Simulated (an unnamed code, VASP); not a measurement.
## HfN in two plane-wave programs

One calculation is typed for both programs; each brings its own data sets. How far apart do they land? Of the first pair: The structure shown is the start of the unnamed-code relaxation below; VASP solves that cell, so the two are compared at the walk's first step.

Method: plane waves, with VASP 6.6.1 beside it; LDA, in the unnamed code.

**1. The starting structure**

The cell holds 4 atoms: 2 Hf and 2 N. Its edges and angles: a = 3.196 Å, b = 3.196 Å, c = 28.320 Å, α = 90.0°, β = 90.0°, γ = 90.0°. Vacuum lies along c. The height across the vacuum is the one that the program set for its solve, not the one typed.

Coordinates:

```cif
data_structure
_symmetry_space_group_name_H-M 'P 1'
_symmetry_Int_Tables_number 1
_cell_length_a 3.1961
_cell_length_b 3.1961
_cell_length_c 28.3200
_cell_angle_alpha 90.000
_cell_angle_beta 90.000
_cell_angle_gamma 90.000
_cell_volume 289.29
loop_
_atom_site_label
_atom_site_type_symbol
_atom_site_fract_x
_atom_site_fract_y
_atom_site_fract_z
_atom_site_occupancy
Hf1 Hf 0.00000 0.00000 0.22952 1
Hf2 Hf 0.50000 0.50000 0.30932 1
N3 N 0.50000 0.50000 0.22952 1
N4 N 0.00000 0.00000 0.30932 1
```

**2. The unnamed code: relaxation, LDA**

The unnamed code runs on its PAW soft_1 files.

The two programs are compared at the cell with which this relaxation starts, whose forces are those of its first step.

Input file input.yaml:

```yaml
crystal:
  lattice:
    - [2.26, 2.26, 0.0]
    - [-2.26, 2.26, 0.0]
    - [0.0, 0.0, 15.26]
  atoms:
    - { symbol: Hf, position: [0.0, 0.0, 0.42595] }
    - { symbol: Hf, position: [0.5, 0.5, 0.57405] }
    - { symbol: "N", position: [0.5, 0.5, 0.42595] }
    - { symbol: "N", position: [0.0, 0.0, 0.57405] }
  periodic: [true, true, false]
kpoints:
  mp_grid: { grid: [6, 6, 1] }
hamiltonian:
  xc: lda
  pseudopotentials: { kind: paw, paw: { folder: soft_1 }, xc_functional: pbe }
scf:
  occupations: { method: gaussian, width: 0.1 }
output:
  forces: true
  stress: true
  eigenvalues: true
relax:
  adjacent_minimum: "off"
  f_tol: 0.05
  max_steps: 80
  cell: { stress_2d_tol: 0.02 }
```

Launch:

```console
dft run input.yaml --threads 8 --pin off --max-ram 16384MiB --backend cpu --events-out ev --progress --plain --runs-dir out
```

Numbers of over 12 decimals in the logs are rounded to 6 here.

Log:

```text
Warning: crystal.periodic: the lattice vector that does not repeat stood 0.000° off the slab's normal, 15.260 Å along it as the deck builds it. The run solves the slab on a vector along the normal, 28.320 Å long, with every atom where it was (on the deck's vector they left 13.00 Å outside them, and the widest stretch free of ions among them is 2.26 Å). A fractional position that the run reports is one of the run's ce [...]
The last accepted step is kept in <dir> (removed where the run ends without a failure and the disk answers)
crystal.periodic: the lattice vector that does not repeat stood 0.000° off the slab's normal, 15.260 Å along it as the deck builds it. The run solves the slab on a vector along the normal, 28.320 Å long, with every atom where it was (on the deck's vector they left 13.00 Å outside them, and the widest stretch free of ions among them is 2.26 Å). A fractional position that the run reports is one of the run's cell, which [...]
Engine: dft, aarch64-unknown-linux-gnu
Pseudopotentials: kind: paw
Pseudopotential: Hf, paw, valence charge 26, recommended cutoff 420 eV (normal), soft_1/Hf.paw
Pseudopotential: N, paw, valence charge 5, recommended cutoff 420 eV (normal), soft_1/N.paw
Functional definition: SPW92
  exchange = slater_x
  correlation = pw_c
Crystal: 4 atoms, lattice volume = 289.295 Å³
Basis set: ecut = 420 eV, 5671 PW (Γ)
Bands: 38, of which v1, the nominal top of the filled ones, is band 31 counted from 1 (30 counted from 0)
Symmetry: 16 space group operations
Space group: P4/nmm (ITA 129), of the structure as read, at distance tolerance 6.6e-5 Å
k-points: 10 of 36
Non-local potential: Hf, projectors of the file, l = 0: 3, l = 1: 2, l = 2: 2, l = 3: 3
Non-local potential: N, projectors of the file, l = 0: 2, l = 1: 2, l = 2: 1
PAW form: soft (Blöchl's): semilocal exchange-correlation on the pseudo side does not see the compensation charge
PAW frozen core: Hf, regenerated for the run's functional, and the local potential with it (the file was generated under x = pbe(κ = 0.804, μ = 0.219515), c = pbe(β = 0.066725))
PAW frozen core: N, regenerated for the run's functional, and the local potential with it (the file was generated under x = pbe(κ = 0.804, μ = 0.219515), c = pbe(β = 0.066725))
PAW one-centre angular grid: Hf, 590 points (default); XC on 64 Gauss nodes
PAW one-centre angular grid: N, 110 points (default); XC on 64 Gauss nodes
Initial density: superposition of atomic densities (neutral atoms: chi_scale 0, normalization atom)
Initial wavefunctions: pseudopotential atomic-orbital guess
Functional: x = slater, c = lda
SCF iter   1: F=—  HF=-31713.714432 eV  |F-HF|=—  |Δ(HF+E_count)|=         —  Δρ=6.54e-2  dr2=2.21e1  ethr=3.10e-3  ⟨swp⟩=9.9  Hψ=2288  notcnv=0  defer=4
[...]
basis re-selected at this cell: Δ(F+E_penalty+E_count) = +6.743e-3 eV, ΔP = -0.101 N/m vs the last step (what re-selecting the basis moved, of the pressure what is left beyond the Pulay correction that the steps carried, after the strain that the cell walked since its last selection, with what the two solves' SCF thresholds leave and, on support functions, any second-order correction that the steps lacked; it is no m [...]
Crystal: 4 atoms, lattice volume = 266.862 Å³
iter 1 solved again at ethr=2.75e-8 eV; its pass at ethr=3.10e-3 eV (dr2=1.70e-5 eV) is discarded
SCF iter   1: F=—  HF=-31708.358822 eV  |F-HF|=—  |Δ(HF+E_count)|=         —  Δρ=5.89e-5  dr2=1.50e-5  ethr=2.75e-8  ⟨swp⟩=3.3  Hψ=2036  notcnv=0
preconditioner: auto → LDOS  [insulator: Δε(μ)=0.342 eV  Ē_g=17.404 eV  σ=0.100 eV  W_gap=0.76  n_scr=38 (ndim 8)  ℏωp=17.3 eV  f_vac=0.781  D(μ)=1.08/eV (n_scr^D=6)  ε∞_Penn≈2.0  β→1.0]
SCF iter   2: F=—  HF=-31708.358821 eV  |F-HF|=—  |Δ(HF+E_count)|=   7.08e-7  Δρ=7.41e-5  dr2=1.55e-5  ethr=2.42e-8  ⟨swp⟩=2.9  Hψ=710  notcnv=0
SCF iter   3: F=—  HF=-31708.358818 eV  |F-HF|=—  |Δ(HF+E_count)|=   3.10e-6  Δρ=1.55e-5  dr2=8.92e-7  ethr=2.42e-8  ⟨swp⟩=3.0  Hψ=714  notcnv=0
SCF iter   4: F=—  HF=-31708.358818 eV  |F-HF|=—  |Δ(HF+E_count)|=   1.46e-7  Δρ=3.00e-6  dr2=1.12e-7  ethr=1.44e-9  ⟨swp⟩=3.2  Hψ=813  notcnv=0
SCF iter   5: F=—  HF=-31708.358818 eV  |F-HF|=—  |Δ(HF+E_count)|=   2.06e-8  Δρ=1.47e-6  dr2=2.38e-8  ethr=1.80e-10  ⟨swp⟩=2.9  Hψ=750  notcnv=0
SCF iter   6: F=-31708.358818 eV  HF=-31708.358818 eV  |F-HF|=1.41e-9  |Δ(HF+E_count)|=   1.40e-9  Δρ=9.33e-7  dr2=3.61e-9  ethr=2.85e-11  ⟨swp⟩=10.1  Hψ=2444  notcnv=0
SCF 11 converged in 6 iterations: F = -31708.358818 eV  dr2 = 3.61e-9
relax step  11: F+E_penalty+E_count = -31708.35881764 eV  Δ(F+E_penalty+E_count) = -9.150e-5 eV  max|allowed force component| = 4.209e-3 eV/Å  Δτ_max = 0.0003 Å  P = +0.018 N/m  Ω = 266.862 Å³  energy of the carried Pulay correction = +7.800e-5 eV  fix = [c, alpha, beta]  reactions: c +0.000 N/m  (6 SCF iters, dr2 threshold 1.77e-8 eV, accepted)
iter 1 solved again at ethr=1.77e-7 eV; its pass at ethr=3.10e-3 eV (dr2=1.10e-4 eV) is discarded
SCF iter   1: F=—  HF=-31708.358620 eV  |F-HF|=—  |Δ(HF+E_count)|=         —  Δρ=2.20e-6  dr2=6.02e-9  ethr=1.77e-7  ⟨swp⟩=6.7  Hψ=4106  notcnv=0
eigensolver tolerance schedule: the retry pair's looser diagonalisation over-reported the residual by 18244.83 of it (diagonalisation noise at an unbounded share of the residual, at the tolerance the schedule requests for it); recorded, not acted on — ethr = c·dr2/N_el stays at c = 1.0e-1
preconditioner: auto → LDOS  [insulator: Δε(μ)=0.342 eV  Ē_g=17.403 eV  σ=0.100 eV  W_gap=0.77  n_scr=38 (ndim 8)  ℏωp=17.3 eV  f_vac=0.781  D(μ)=1.09/eV (n_scr^D=6)  ε∞_Penn≈2.0  β→1.0]
SCF iter   2: F=—  HF=-31708.358757 eV  |F-HF|=—  |Δ(HF+E_count)|=   1.37e-4  Δρ=2.28e-6  dr2=1.21e-8  ethr=9.71e-12  ⟨swp⟩=7.3  Hψ=2015  notcnv=0
SCF iter   3: F=—  HF=-31708.358757 eV  |F-HF|=—  |Δ(HF+E_count)|=   5.73e-9  Δρ=7.31e-7  dr2=1.20e-9  ethr=9.71e-12  ⟨swp⟩=3.1  Hψ=831  notcnv=0
SCF iter   4: F=—  HF=-31708.358757 eV  |F-HF|=—  |Δ(HF+E_count)|=  2.07e-10  Δρ=2.96e-7  dr2=3.90e-10  ethr=1.93e-12  ⟨swp⟩=3.4  Hψ=954  notcnv=0
SCF iter   5: F=—  HF=-31708.358757 eV  |F-HF|=—  |Δ(HF+E_count)|=  6.91e-11  Δρ=4.46e-7  dr2=6.37e-10  ethr=1.00e-12  ⟨swp⟩=2.6  Hψ=771  notcnv=0
SCF iter   6: F=—  HF=-31708.358757 eV  |F-HF|=—  |Δ(HF+E_count)|=  7.64e-11  Δρ=1.61e-7  dr2=2.11e-11  ethr=1.00e-12  ⟨swp⟩=2.8  Hψ=744  notcnv=0
SCF iter   7: F=—  HF=-31708.358757 eV  |F-HF|=—  |Δ(HF+E_count)|=  1.82e-11  Δρ=8.79e-8  dr2=7.83e-12  ethr=1.00e-12  ⟨swp⟩=1.3  Hψ=383  notcnv=0
SCF iter   8: F=-31708.358757 eV  HF=-31708.358757 eV  |F-HF|=2.18e-11  |Δ(HF+E_count)|=  4.00e-11  Δρ=2.40e-8  dr2=9.35e-13  ethr=1.00e-12  ⟨swp⟩=14.1  Hψ=3143  notcnv=0
SCF 12 converged in 8 iterations: F = -31708.358757 eV  dr2 = 9.35e-13
relax step  12: F+E_penalty+E_count = -31708.35875700 eV  Δ(F+E_penalty+E_count) = +6.064e-5 eV  max|allowed force component| = 4.197e-3 eV/Å  Δτ_max = 0.0000 Å  P = +0.017 N/m  Ω = 266.862 Å³  fix = [c, alpha, beta]  reactions: c +0.000 N/m  stress off target by 1.65e-2 N/m on what of the cell is left free  SCF on the basis re-selected at this cell (its energy is not comparable with the rows above)  (8 SCF iters)
basis re-selected at this cell: Δ(F+E_penalty+E_count) = +6.064e-5 eV, ΔP = -0.001 N/m vs the last step (what re-selecting the basis moved, of the pressure what is left beyond the Pulay correction that the steps carried, after the strain that the cell walked since its last selection, with what the two solves' SCF thresholds leave and, on support functions, any second-order correction that the steps lacked; it is no m [...]
SCF converged after 8 iterations
Free energy (F): -31708.358757 eV
Harris-Foulkes:  -31708.358757 eV  (|F-HF|=2.18e-11)
Internal energy: -31708.353330 eV  (E = F + TS)
E sigma→0 (E₀):  -31708.356043 eV
Entropy (-TS):   -0.005427 eV (-1.357 meV/atom)
Fermi energy:    -3.249583 eV
--- Per-component energies (eV) ---
  E_band       = -1282.698338
  E_kinetic    = 1080.516941
  E_local      = -224409.053354  (includes V_loc(G=0)·N_el)
  E_nonlocal   = 222.524130
  E_hartree    = 111334.571697
  E_xc         = -648.563860
  E_vxc        = -662.754953  (∫ρ·V_xc dr)
  E_paw        = -15150.151098  (= ΣΔE_a)
  E_vpaw       = -183.076332  (= ΣTr[D̂ρ^β])
  E_aug_tail   = 0.001843  (compensation charges beyond the density's cutoff)
  E_ewald      = 95856.726107
  E_core_change = 5.074264  (= ΣΔE_core)
  E_smearing   = -0.005427  (= −TS)
  E_closure    = -0.000000  (closes the sum)
  Σ components = -31708.358757   (vs F -31708.358757, Δ=0.00e0)
--- Forces (eV/Å), atoms counted from 1 ---
  atom   1  Hf    -0.00000000    -0.00000000    -0.00419656
  atom   2  Hf    -0.00000000    -0.00000000     0.00419656
  atom   3  N      0.00000000    -0.00000000    -0.00130171
  atom   4  N     -0.00000000    -0.00000000     0.00130171
  max |Σ_I F_I| component: 3.84e-22 eV/Å
--- 2D stress c σ (N/m, compression-positive) ---
        0.016507       0.000000       0.000000
       -0.000000       0.016507       0.000000
        0.000000       0.000000       0.000000
  P = ½ c Tr σ = 0.0165 N/m
--- Band table (eV; the first three rows and the last of 10) ---
  k-point 0: bands = [... 27 lower, -5.7144, -5.7144, -5.6358, -5.6358, -4.2300, -3.6257, -1.9505 (-1.9505°), -1.9505 (-1.9505°), ... 3 higher]
  k-point 1: bands = [... 27 lower, -7.1371, -6.8281, -6.6811, -4.3637, -3.3007, -2.7959, -2.1650, -1.6566, ... 3 higher]
  k-point 2: bands = [... 27 lower, -8.2651, -8.1629, -8.0478, -2.3776, -2.3246, -1.3342, -0.8260, -0.2012 (-0.2012°), ... 3 higher]
  k-point 9: bands = [... 27 lower, -7.0248, -6.8522, -6.8522, -5.4990, -5.4990, 0.4054, 0.4054, 0.5323, ... 3 higher]
  ° read free of the cell's end (the report's vacuum.weakly_bound_levels)
--- Relaxed structure (10 steps of the walk, 9 accepted, 2 SCFs on fresh bases) ---
  F+E_penalty+E_count = -31708.35875700 eV   max|allowed force component| = 4.197e-3 eV/Å   (the final SCF, on the basis selected at the relaxed cell)
  cell:  # Å, volume = 266.8616 Å³
    - [2.170608, 2.170608, 0.0]
    - [-2.170608, 2.170608, 0.0]
    - [0.0, 0.0, 28.320012]
  atoms:
    - { symbol: Hf, position: [0, 0, 0.232441] }
    - { symbol: Hf, position: [0.5, 0.5, 0.306400] }
    - { symbol: N, position: [0.5, 0.5, 0.226068] }
    - { symbol: N, position: [0, 0, 0.312774] }
```

Wall time 17 s (8 threads of Arm Neoverse V1, shared host); peak memory 0.79 GiB.

**3. VASP: single point, LDA, start cell, pair 1**

The same cell, functional (in two slightly different forms), mesh and smearing now go to VASP, with its own data sets.

Lines of VASP's logs that name or quote its potential files are left out.

Input file INCAR:

```
SYSTEM = HfN
PREC = Accurate
ENCUT = 520
EDIFF = 1E-06
NELM = 120
ISMEAR = 0
SIGMA = 0.1
LREAL = .FALSE.
ALGO = Normal
GGA = CA
NBANDS = 21
LASPH = .TRUE.
LORBIT = 11
LWAVE = .FALSE.
LCHARG = .FALSE.
ISIF = 2
LDIPOL = .TRUE.
IDIPOL = 3
DIPOL = 0.5 0.5 0.269
LVHAR = .TRUE.
GGA_COMPAT = .FALSE.
NELMDL = -8
KPAR = 2
```

Input file POSCAR:

```
HfN
1.0
    2.2600000000      2.2600000000      0.0000000000
   -2.2600000000      2.2600000000      0.0000000000
    0.0000000000      0.0000000000     28.3200120000
Hf N
2 2
Direct
    0.0000000000      0.0000000000      0.2295195708
    0.5000000000      0.5000000000      0.3093220088
    0.5000000000      0.5000000000      0.2295195708
    0.0000000000      0.0000000000      0.3093220088
```

Input file KPOINTS:

```
Automatic mesh
0
Gamma
6 6 1
0 0 0
```

PAW data sets: Hf_pv and N (LDA family, release 64).

Launch:

```console
mpirun -np 2 vasp_std
```

Log:

```text
[banner, memory and clock lines left out]
running    2 mpi-ranks, on    1 nodes
 distrk:  each k-point on    1 cores,    2 groups
 distr:  one band on    1 cores,    1 groups

 POSCAR found type information on POSCAR HfN
 POSCAR found :  2 types and       4 ions
 LDA part: xc-table for (Slater(with rela. corr.)+CA(PZ))
 , standard interpolation
 POSCAR, INCAR and KPOINTS ok, starting setup
 FFT: planning ... GRIDC
 FFT: planning ... GRID_SOFT
 FFT: planning ... GRID
 WAVECAR not read
 entering main loop
       N       E                     dE             d eps       ncg     rms          rms(c)
DAV:   1     0.162758585061E+03    0.16276E+03   -0.14490E+04   564   0.109E+03
DAV:   2    -0.276482029716E+02   -0.19041E+03   -0.18441E+03   609   0.234E+02
DAV:   3    -0.521669283039E+02   -0.24519E+02   -0.23820E+02   510   0.753E+01
DAV:   4    -0.531636040382E+02   -0.99668E+00   -0.98339E+00   555   0.153E+01
DAV:   5    -0.532016654755E+02   -0.38061E-01   -0.37973E-01   561   0.260E+00
DAV:   6    -0.532026558632E+02   -0.99039E-03   -0.98979E-03   616   0.383E-01
DAV:   7    -0.532026651149E+02   -0.92518E-05   -0.92502E-05   580   0.453E-02
DAV:   8    -0.532026653556E+02   -0.24067E-06   -0.24054E-06   560   0.848E-03    0.631E+01
DAV:   9    -0.456443436308E+02    0.75583E+01   -0.45860E+01   478   0.325E+01    0.519E+01
DAV:  10    -0.452669312665E+02    0.37741E+00   -0.60999E+00   493   0.138E+01    0.181E+01
DAV:  11    -0.450189970795E+02    0.24793E+00   -0.15925E+00   523   0.594E+00    0.218E+00
DAV:  12    -0.450002898181E+02    0.18707E-01   -0.20020E-01   495   0.230E+00    0.214E+00
DAV:  13    -0.449989322618E+02    0.13576E-02   -0.89663E-03   539   0.596E-01    0.534E-01
DAV:  14    -0.449986631993E+02    0.26906E-03   -0.33129E-03   528   0.353E-01    0.215E-01
[...]
DAV:  20    -0.450004841524E+02   -0.96528E-04   -0.14727E-05   433   0.964E-03    0.151E-02
DAV:  21    -0.450005496698E+02   -0.65517E-04   -0.47075E-06   374   0.440E-03    0.509E-03
DAV:  22    -0.450005846910E+02   -0.35021E-04   -0.32822E-06   379   0.256E-03    0.252E-03
DAV:  23    -0.450005985349E+02   -0.13844E-04   -0.70515E-07   368   0.173E-03    0.184E-03
DAV:  24    -0.450006062117E+02   -0.76768E-05   -0.23340E-07   332   0.123E-03    0.114E-03
DAV:  25    -0.450006075376E+02   -0.13259E-05   -0.12674E-08   300   0.494E-04    0.420E-04
DAV:  26    -0.450006096358E+02   -0.20982E-05   -0.53091E-08   295   0.443E-04    0.209E-04
DAV:  27    -0.450006099442E+02   -0.30841E-06   -0.12283E-08   300   0.217E-04
   1 F= -.45000610E+02 E0= -.44988408E+02  d E =-.244045E-01
```

Hardware: 2 MPI ranks of Intel Xeon Platinum 8375C at 2.90GHz (Ice Lake), shared host.

From OUTCAR (step 3):

```text
ion  position               nearest neighbor table
   1  0.000  0.000  0.230-   3 2.26   3 2.26   3 2.26   3 2.26   4 2.26   2 3.20   2 3.20   2 3.20
                             2 3.20
   2  0.500  0.500  0.309-   4 2.26   4 2.26   4 2.26   4 2.26   3 2.26   1 3.20   1 3.20   1 3.20
                             1 3.20
   3  0.500  0.500  0.230-   1 2.26   1 2.26   1 2.26   1 2.26   2 2.26
   4  0.000  0.000  0.309-   2 2.26   2 2.26   2 2.26   2 2.26   1 2.26

  LATTYP: Found a simple tetragonal cell.
 ALAT       =     3.1961226510
 C/A-ratio  =     8.8607400569

 Subroutine GETGRP returns: Found 16 space group operations
 (whereof  8 operations were pure point group operations)

The static configuration has the point symmetry C_4v.
 The point group associated with its full space group is D_4h.

 Found     10 irreducible k-points:

   k-points           NKPTS =     10   k-points in BZ     NKDIM =     10   number of bands    NBANDS=     21

   dimension x,y,z NGX =    24 NGY =   24 NGZ =  216
   dimension x,y,z NGXF=    48 NGYF=   48 NGZF=  432

   ENCUT  =  520.0 eV  38.22 Ry    6.18 a.u.   5.94  5.94 52.66*2*pi/ulx,y,z

   NELECT =      30.0000    total number of electrons

 k-points in reciprocal lattice and weights: Automatic mesh
   0.00000000  0.00000000  0.00000000       0.028
   0.16666667  0.00000000  0.00000000       0.111
   0.33333333  0.00000000  0.00000000       0.111
   0.50000000  0.00000000  0.00000000       0.056
   0.16666667  0.16666667  0.00000000       0.111
   0.33333333  0.16666667  0.00000000       0.222
   0.50000000  0.16666667  0.00000000       0.111
   0.33333333  0.33333333  0.00000000       0.111
   0.50000000  0.33333333  0.00000000       0.111
   0.50000000  0.50000000  0.00000000       0.028

 dipolmoment           0.000000      0.000000      0.000002 electrons x Angstroem

 average (electrostatic) potential at core
       1 -45.0508       2 -45.0508       3 -70.7610       4 -70.7610

 E-fermi :  -1.6191

 k-point     1 :       0.0000    0.0000    0.0000
  band No.  band energies     occupation
    ...
     13      -4.4503      2.00000
     14      -4.2188      2.00000
     15      -4.2188      2.00000
     16      -2.7307      2.00000
     17      -2.2533      2.00000
     18      -0.3521      0.00000
     19      -0.2302      0.00000
     20      -0.2302      0.00000
     21       0.9714      0.00000

 k-point     2 :       0.1667    0.0000    0.0000
  band No.  band energies     occupation
    ...
     12      -5.7388      2.00000
     13      -5.4640      2.00000
     14      -5.2120      2.00000
     15      -2.8120      2.00000
     16      -1.9426      2.00000
     17      -1.5460      0.30145
     18      -0.6645      0.00000
     19      -0.0748      0.00000
     20       0.2148      0.00000
     21       1.9497      0.00000

 k-point     3 :       0.3333    0.0000    0.0000
  band No.  band energies     occupation
    ...
     10      -8.0573      2.00000
     11      -6.5708      2.00000
     12      -6.5583      2.00000
     13      -6.4993      2.00000
     14      -6.2083      2.00000
     15      -1.1132      0.00000
     16      -0.5683      0.00000
     17      -0.3551      0.00000
     18       0.5197      0.00000
     19       0.6486      0.00000
    ...

  Total       -9.5775658     -9.5775658     -4.0032810      0.0000000     -0.0000000      0.0000000
  in kB      -53.0426754    -53.0426754    -22.1710545      0.0000000     -0.0000000      0.0000000
  external PRESSURE =     -42.7521351 kB  Pullay stress =       0.0000000 kB

  energy-cutoff  :      520.00
  volume of cell :      289.29
      direct lattice vectors                 reciprocal lattice vectors
     2.260000000  2.260000000  0.000000000     0.221238938  0.221238938  0.000000000
    -2.260000000  2.260000000  0.000000000    -0.221238938  0.221238938  0.000000000
     0.000000000  0.000000000 28.320012000     0.000000000  0.000000000  0.035310720

 POSITION                                       TOTAL-FORCE (eV/Angst)
 -----------------------------------------------------------------------------------
      0.00000      0.00000      6.50000         0.000000      0.000000      1.337595
      0.00000      2.26000      8.76000        -0.000000      0.000000     -1.337595
      0.00000      2.26000      6.50000        -0.000000     -0.000000      0.420077
      0.00000      0.00000      8.76000         0.000000      0.000000     -0.420077
 -----------------------------------------------------------------------------------
    total drift:                               -0.000000      0.000000      0.000044

  FREE ENERGIE OF THE ION-ELECTRON SYSTEM (eV)
  ---------------------------------------------------
  free  energy   TOTEN  =       -45.0006099442 eV

  energy  without entropy=      -44.9762054698  energy(sigma->0) =      -44.98840771

 vacuum level on the upper side and lower side of the slab         1.934         1.934

 total charge
# of ion       s       p       d       tot
------------------------------------------
    1        0.292   6.483   1.671   8.446
    2        0.292   6.483   1.671   8.446
    3        1.232   2.409   0.000   3.641
    4        1.232   2.409   0.000   3.641
--------------------------------------------------
tot          3.048  17.785   3.342  24.174

[... 3 further parts left out ...]
```

Harder data sets than Hf_pv exist (the GW ones), and pressures, volumes and forces can shift noticeably with them.

(Continued in part 2 of 2.)

[Lines on the potential files, build, host, timing and source positions are cut from VASP's logs without a mark.]

[Logs are printed without paths, hosts, clocks, repeated set-up lines and the standing remarks that a program may print on its own settings, such as how far it seeks lower states.]

[Hosts, paths, dates, database ids (printed as entryN), source tags and the programs' standing remarks are cut or masked in the printed files.]

[VASP runs that did not converge can be left out without a line of their own.]
